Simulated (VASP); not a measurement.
# BaThO3 (Pm-3m) in VASP: notebook

The runs below take BaThO3 through single point, with PBE.

Program: VASP 6.6.1. These are calculated values, not measurements. Logs are shortened: lines on timing, memory, paths and dates and some standing lists are left out, and cuts for length are marked.

## (1) The crystal as given

It takes space group Pm-3m (No. 221, cubic). The conventional cell has a = 4.622 Å, b = 4.622 Å, c = 4.622 Å, α = 90.00°, β = 90.00°, γ = 90.00°. Ba (site symmetry m-3m) has 12 O at 3.27 Å as nearest neighbours. Around Th (site symmetry m-3m) lie 6 O at 2.31 Å. O (site symmetry 4/mmm) has 2 Th at 2.31 Å as nearest neighbours.

The cell comes from a database or a generator and needn't be the stable form of this composition.

## (2) Single point, PBE

INCAR

```
SYSTEM = BaThO3
PREC     = Accurate       ! precision mode
ENCUT    = 520            ! plane-wave cutoff, eV
EDIFF    = 1E-6           ! SCF threshold, eV
ISMEAR   = 0              ! smearing method
SIGMA    = 0.05           ! smearing width, eV
LREAL    = .False.        ! projectors in reciprocal space
LASPH    = .True.         ! aspherical terms in the spheres
NELM     = 80             ! most SCF steps
ALGO     = Normal         ! electronic algorithm
ISIF     = 2              ! what is computed and relaxed
LWAVE    = .False.        ! write WAVECAR
LCHARG   = .False.        ! write CHGCAR
GGA      = PE             ! functional
NBANDS   = 28             ! bands
```

KPOINTS

```
regular mesh
0
Gamma
  6 6 6
  0 0 0
```

POSCAR

```
BaThO3
1.0
    4.6217103927      0.0000000000      0.0000000000
    0.0000000000      4.6217103927      0.0000000000
    0.0000000000      0.0000000000      4.6217103927
Ba Th O
1 1 3
Direct
    0.0000000000      0.0000000000      0.0000000000
    0.5000000000      0.5000000000      0.5000000000
    0.0000000000      0.5000000000      0.5000000000
    0.5000000000      0.5000000000      0.0000000000
    0.5000000000      0.0000000000      0.5000000000
```

Potentials or basis: VASP PAW PBE potentials, release 64 (Ba_sv, Th, O).

On the command line:

```sh
$ cat potpaw_PBE.64/Ba_sv/POTCAR potpaw_PBE.64/Th/POTCAR potpaw_PBE.64/O/POTCAR > POTCAR
$ mpirun -np 1 vasp_std > vasp.out
```

OUTCAR:

```text
SYSTEM = BaThO3
   PREC = Accurate
   ENCUT = 520
   EDIFF = 1E-6
   ISMEAR = 0
   LREAL = .False.
   LASPH = .True.
   NELM = 80
   ISIF = 2
   GGA = PE

 ion  position               nearest neighbor table
   1  0.000  0.000  0.000-   3 3.27   4 3.27   5 3.27   3 3.27   5 3.27   3 3.27   4 3.27   3 3.27
                             4 3.27   5 3.27   5 3.27   4 3.27   2 4.00   2 4.00   2 4.00   2 4.00
   2  0.500  0.500  0.500-   3 2.31   4 2.31   5 2.31   4 2.31   5 2.31   3 2.31   1 4.00   1 4.00
                             1 4.00   1 4.00   1 4.00   1 4.00   1 4.00   1 4.00
   3  0.000  0.500  0.500-   2 2.31   2 2.31   1 3.27   1 3.27   1 3.27   1 3.27
   4  0.500  0.500  0.000-   2 2.31   2 2.31   1 3.27   1 3.27   1 3.27   1 3.27
   5  0.500  0.000  0.500-   2 2.31   2 2.31   1 3.27   1 3.27   1 3.27   1 3.27

  LATTYP: Found a simple cubic cell.
 ALAT       =     4.6217103927

  Lattice vectors:

 A1 = (   4.6217103927,   0.0000000000,   0.0000000000)
 A2 = (   0.0000000000,   4.6217103927,   0.0000000000)
 A3 = (   0.0000000000,   0.0000000000,   4.6217103927)

Analysis of symmetry for initial positions (statically):
=====================================================================
 Subroutine PRICEL returns:
 Original cell was already a primitive cell.

 Routine SETGRP: Setting up the symmetry group for a
 simple cubic supercell.

 Subroutine GETGRP returns: Found 48 space group operations
 (whereof 48 operations were pure point group operations)
 out of a pool of 48 trial point group operations.

The static configuration has the point symmetry O_h .

Analysis of symmetry for dynamics (positions and initial velocities):
=====================================================================
 Subroutine PRICEL returns:
 Original cell was already a primitive cell.

 Routine SETGRP: Setting up the symmetry group for a
 simple cubic supercell.

 Subroutine GETGRP returns: Found 48 space group operations
 (whereof 48 operations were pure point group operations)
 out of a pool of 48 trial point group operations.

The dynamic configuration has the point symmetry O_h .

 Subroutine INISYM returns: Found 48 space group operations
 (whereof 48 operations are pure point group operations),
 and found     1 'primitive' translations

----------------------------------------------------------------------------------------

                                     Primitive cell

  volume of cell :      98.7207

  direct lattice vectors                    reciprocal lattice vectors
     4.621710393  0.000000000  0.000000000     0.216370113  0.000000000  0.000000000
     0.000000000  4.621710393  0.000000000     0.000000000  0.216370113  0.000000000
     0.000000000  0.000000000  4.621710393     0.000000000  0.000000000  0.216370113

  length of vectors
     4.621710393  4.621710393  4.621710393     0.216370113  0.216370113  0.216370113

  position of ions in fractional coordinates (direct lattice)
     0.000000000  0.000000000  0.000000000
     0.500000000  0.500000000  0.500000000
     0.000000000  0.500000000  0.500000000
     0.500000000  0.500000000  0.000000000
     0.500000000  0.000000000  0.500000000

  ion indices of the primitive-cell ions
   primitive index   ion index
                 1           1
                 2           2
                 3           3
                 4           4
                 5           5

----------------------------------------------------------------------------------------

 KPOINTS: regular mesh

Automatic generation of k-mesh.
 Grid dimensions read from file:
 generate k-points for:    6    6    6

 Generating k-lattice:

  Cartesian coordinates                     Fractional coordinates (reciprocal lattice)
     0.036061686  0.000000000  0.000000000     0.166666667  0.000000000  0.000000000
     0.000000000  0.036061686  0.000000000     0.000000000  0.166666667  0.000000000
     0.000000000  0.000000000  0.036061686     0.000000000  0.000000000  0.166666667

  Length of vectors
     0.036061686  0.036061686  0.036061686

  Shift w.r.t. Gamma in fractional coordinates (k-lattice)
     0.000000000  0.000000000  0.000000000

 Subroutine IBZKPT returns following result:
 ===========================================

 Found     20 irreducible k-points:

 Following reciprocal coordinates:
            Coordinates               Weight
  0.000000  0.000000  0.000000      1.000000
  0.166667  0.000000  0.000000      6.000000
  0.333333  0.000000  0.000000      6.000000
  0.500000  0.000000  0.000000      3.000000
  0.166667  0.166667  0.000000     12.000000
  0.333333  0.166667  0.000000     24.000000
[... 12 lines left out ...]
  0.500000  0.500000  0.333333      6.000000
  0.500000  0.500000  0.500000      1.000000
   k-points           NKPTS =     20   k-points in BZ     NKDIM =     20   number of bands    NBANDS=     28
   number of dos      NEDOS =    301   number of ions     NIONS =      5
   total plane-waves  NPLWV =  46656
   dimension x,y,z NGX =    36 NGY =   36 NGZ =   36
   dimension x,y,z NGXF=    72 NGYF=   72 NGZF=   72
   ions per type =               1   1   3
   NGX,Y,Z   is equivalent  to a cutoff of  12.95, 12.95, 12.95 a.u.
   NGXF,Y,Z  is equivalent  to a cutoff of  25.90, 25.90, 25.90 a.u.
 SYSTEM =  BaThO3
   PREC   = accura    normal or accurate (medium, high low for compatibility)
   ISTART =      0    job   : 0-new  1-cont  2-samecut
   ICHARG =      2    charge: 1-file 2-atom 10-const
   ISPIN  =      1    spin polarized calculation?
   LNONCOLLINEAR =      F non collinear calculations
   LSORBIT =      F    spin-orbit coupling
   LASPH  =      T    aspherical Exc in radial PAW
   ENCUT  =  520.0 eV  38.22 Ry    6.18 a.u.   8.59  8.59  8.59*2*pi/ulx,y,z
   NELM   =     80;   NELMIN=  2; NELMDL= -5     # of ELM steps
   EDIFF  = 0.1E-05   stopping-criterion for ELM
   LREAL  =      F    real-space projection
   EDIFFG = 0.1E-04   stopping-criterion for IOM
   NSW    =      0    number of steps for IOM
   IBRION =     -1    ionic relax: 0-MD 1-quasi-New 2-CG
   NFREE  =      0    steps in history (QN), initial steepest desc. (CG)
   ISIF   =      2    stress and relaxation
   ISYM   =      2    0-nonsym 1-usesym 2-fastsym
   POTIM  = 0.5000    time-step for ionic-motion
   TEBEG  =    0.0;   TEEND  =   0.0 temperature during run
   PSTRESS=    0.0 pullay stress
   NELECT =      40.0000    total number of electrons
   NUPDOWN=      -1.0000    fix difference up-down
   EMIN   =  10.00;   EMAX   =-10.00  energy-range for DOS
   EFERMI =   0.00;   METHOD = LEGACY
   ISMEAR =     0;   SIGMA  =   0.05  broadening in eV -4-tet -1-fermi 0-gaus
   EFERMI_NEDOS =   21; number of points for ismear=-14 and -15
   IALGO  =     38    algorithm
   IMIX   =      4    mixing-type and parameters
     AMIX     =   0.40;   BMIX     =  1.00
     AMIX_MAG =   1.60;   BMIX_MAG =  1.00
  volume/ion in A,a.u.               =      19.74       133.24
  Fermi-wavevector in a.u.,A,eV,Ry     =   1.211413  2.289238 19.966830  1.467521
  Thomas-Fermi vector in A             =   2.346929
   LORBIT       =      0    0 simple, 1 ext, 2 COOP (PROOUT), +10 PAW based schemes
   GGA     = PE    functional components
   LHFCALC =     F    Hartree Fock is set to
   AEXX    =    0.0000 exact exchange contribution
   IVDW    =     0    specifies the selected vdW correction
   LEPSILON=     F    determine dielectric tensor
   LRPA    =     F    only Hartree local field effects (RPA)
 non-spin polarized calculation
 Gauss-broadening in eV      SIGMA  =   0.05
  energy-cutoff  :      520.00
  volume of cell :       98.72
 maximum number of plane-waves:      2680
 NGX is ok and might be reduce to    36
   NGX = 17   NGY = 17   NGZ = 17

 number of electron      40.0000024 magnetization

 Free energy of the ion-electron system (eV)
  ---------------------------------------------------
  ext. energy  EPLUGINS =         0.00000000
  ---------------------------------------------------
  free energy    TOTEN  =       -40.59641920 eV

  energy without entropy =      -40.59641920  energy(sigma->0) =      -40.59641920

 E-fermi :   2.9677     XC(G=0):  -9.6914

 val. band max:        2.7431505174   @ k =   0.0000   0.0000   0.0000
 cond. band min:       5.9357572612   @ k =   0.0000   0.0000   0.0000
 fundamental gap:      3.1926067437
 Fermi energy:         2.9677045027

 k-point     1 :       0.0000    0.0000    0.0000
  band No.  band energies     occupation
      1     -33.5302      2.00000
      2     -24.3601      2.00000
      3     -13.3811      2.00000
      4     -13.3811      2.00000
      5     -13.2669      2.00000
      6     -12.1694      2.00000
[... 20 lines left out ...]
     27       8.3914      0.00000
     28       9.2847      0.00000

 k-point     2 :       0.1667    0.0000    0.0000
  band No.  band energies     occupation
      1     -33.5277      2.00000
      2     -24.3581      2.00000
      3     -14.0856      2.00000
      4     -13.3790      2.00000
      5     -13.3262      2.00000
      6     -12.1573      2.00000
[... 20 lines left out ...]
     27       8.3252      0.00000
     28       9.2042      0.00000

 k-point     3 :       0.3333    0.0000    0.0000
  band No.  band energies     occupation
      1     -33.5225      2.00000
      2     -24.3540      2.00000
      3     -14.8012      2.00000
      4     -13.3747      2.00000
      5     -13.3744      2.00000
      6     -12.1326      2.00000
[... 20 lines left out ...]
     27       8.0959      0.00000
     28       9.1049      0.00000

 k-point     4 :       0.5000    0.0000    0.0000
  band No.  band energies     occupation
      1     -33.5200      2.00000
      2     -24.3519      2.00000
      3     -15.0543      2.00000
      4     -13.3979      2.00000
      5     -13.3722      2.00000
      6     -12.1201      2.00000
[... 454 lines left out ...]
     27       8.5400      0.00000
     28       8.7015      0.00000

 k-point    19 :       0.5000    0.5000    0.3333
  band No.  band energies     occupation
      1     -33.5024      2.00000
      2     -24.3349      2.00000
      3     -15.0506      2.00000
      4     -15.0506      2.00000
      5     -14.7865      2.00000
      6      -9.6901      2.00000
[... 20 lines left out ...]
     27       8.4359      0.00000
     28       8.8281      0.00000

 k-point    20 :       0.5000    0.5000    0.5000
  band No.  band energies     occupation
      1     -33.4999      2.00000
      2     -24.3327      2.00000
      3     -15.0409      2.00000
      4     -15.0409      2.00000
      5     -15.0409      2.00000
      6      -9.6021      2.00000
[... 20 lines left out ...]
     27       8.3879      0.00000
     28       9.2791      0.00000

------------------------ aborting loop because EDIFF is reached ----------------------------------------

  FORCE on cell =-STRESS in cart. coord.  units (eV):
  Direction    XX          YY          ZZ          XY          YZ          ZX
  --------------------------------------------------------------------------------------
  -------------------------------------------------------------------------------------
  Total       -0.9786932     -0.9786932     -0.9786932      0.0000000      0.0000000      0.0000000
  in kB      -15.8836007    -15.8836007    -15.8836007      0.0000000      0.0000000      0.0000000
  external PRESSURE =     -15.8836007 kB  Pullay stress =       0.0000000 kB

 VOLUME and BASIS-vectors are now :
 -----------------------------------------------------------------------------
  energy-cutoff  :      520.00
  volume of cell :       98.72
      direct lattice vectors                 reciprocal lattice vectors
     4.621710393  0.000000000  0.000000000     0.216370113  0.000000000  0.000000000
     0.000000000  4.621710393  0.000000000     0.000000000  0.216370113  0.000000000
     0.000000000  0.000000000  4.621710393     0.000000000  0.000000000  0.216370113

 POSITION                                       TOTAL-FORCE (eV/Angst)
 -----------------------------------------------------------------------------------
      0.00000      0.00000      0.00000         0.000000      0.000000      0.000000
      2.31086      2.31086      2.31086         0.000000      0.000000      0.000000
      0.00000      2.31086      2.31086         0.000000      0.000000      0.000000
      2.31086      2.31086      0.00000         0.000000      0.000000      0.000000
      2.31086      0.00000      2.31086         0.000000      0.000000      0.000000
 -----------------------------------------------------------------------------------
    total drift:                                0.000000      0.000000      0.000000

  FREE ENERGIE OF THE ION-ELECTRON SYSTEM (eV)
  ---------------------------------------------------
  free  energy   TOTEN  =       -40.5964191956 eV

  energy  without entropy=      -40.5964191956  energy(sigma->0) =      -40.59641920
```

It took 43 s on 1 thread of Intel Xeon Platinum 8488C (Sapphire Rapids), shared host; peak memory 0.24 GiB.

What came out:

```
Free energy            : -40.5964 eV
Pressure               : -1.6 GPa
Band gap on the k mesh : 3.19 eV, direct
```

Levels at points of the mesh, in eV from the valence-band top:
| k point | band 16 | band 17 | band 18 | band 19 | band 20 | band 21 | band 22 | band 23 | band 24 | band 25 |
| --- | --- | --- | --- | --- | --- | --- | --- | --- | --- | --- |
| (0.00, 0.00, 0.00) | -1.47 | -1.47 | 0.00 | 0.00 | 0.00 | 3.19 | 3.37 | 3.37 | 3.78 | 3.78 |
| (0.50, 0.00, 0.00) | -1.82 | -1.75 | -1.75 | -0.15 | -0.15 | 4.50 | 4.53 | 4.63 | 5.10 | 5.57 |
| (0.50, 0.50, 0.00) | -2.18 | -1.46 | -1.46 | -0.62 | -0.22 | 4.49 | 5.23 | 5.50 | 5.50 | 5.52 |
| (0.50, 0.50, 0.50) | -2.73 | -2.51 | -0.57 | -0.57 | -0.57 | 4.07 | 4.07 | 4.07 | 4.93 | 5.64 |

Caveat: spin-orbit coupling is left out, which moves the levels of the heavy elements. A hybrid or GW would open this gap; PBE tends to underestimate it.

## (3) Single point, PBE (the perfect supercell)

INCAR

```
SYSTEM = BaThO3
PREC = Accurate
ENCUT = 520
EDIFF = 1E-6
ISMEAR = 0
SIGMA = 0.05
LREAL = .False.
LASPH = .True.
NELM = 60
ALGO = Normal
ISIF = 2
LWAVE = .False.
LCHARG = .False.
GGA = PE
NBANDS = 51
```

KPOINTS

```
regular mesh
0
Gamma
  2 3 3
  0 0 0
```

POSCAR

```
BaThO3
1.0
    9.1857379700      0.0000000000      0.0000000000
    0.0000000000      4.5928689850      0.0000000000
    0.0000000000      0.0000000000      4.5928689850
Ba Th O
2 2 6
Direct
    0.0000000000      0.0000000000      0.0000000000
    0.5000000000      0.0000000000      0.0000000000
    0.2500000000      0.5000000000      0.5000000000
    0.7500000000      0.5000000000      0.5000000000
    0.0000000000      0.5000000000      0.5000000000
    0.2500000000      0.5000000000      0.0000000000
    0.2500000000      0.0000000000      0.5000000000
    0.5000000000      0.5000000000      0.5000000000
    0.7500000000      0.5000000000      0.0000000000
    0.7500000000      0.0000000000      0.5000000000
```

Potentials or basis: VASP PAW PBE potentials, release 64 (Ba_sv, Th, O).

On the command line:

```sh
$ cat potpaw_PBE.64/Ba_sv/POTCAR potpaw_PBE.64/Th/POTCAR potpaw_PBE.64/O/POTCAR > POTCAR
$ mpirun -np 1 vasp_std > vasp.out
```

Wall time 1.7 min (1 thread of Intel Xeon Platinum 8488C (Sapphire Rapids), shared host); peak memory 0.32 GiB.

It converged, with:

| Item | Value |
| --- | --- |
| Free energy | -81.1845 eV |
| Pressure | 0.4 GPa |
| Band gap on the k mesh | 3.20 eV |

Levels at points of the mesh, in eV from the valence-band top:
```tsv
k point	band 37	band 38	band 39	band 40	band 41	band 42	band 43	band 44
(0.00, 0.00, 0.00)	-0.16	0.00	0.00	0.00	3.20	3.30	3.30	3.73
(0.50, 0.00, 0.00)	-0.09	-0.09	-0.09	-0.09	3.87	3.87	3.92	3.92
```

Caveat: the k mesh is coarse (spacing up to 0.46 Å⁻¹), so the values aren't converged; spin-orbit coupling is left out, which moves the levels of the heavy elements.
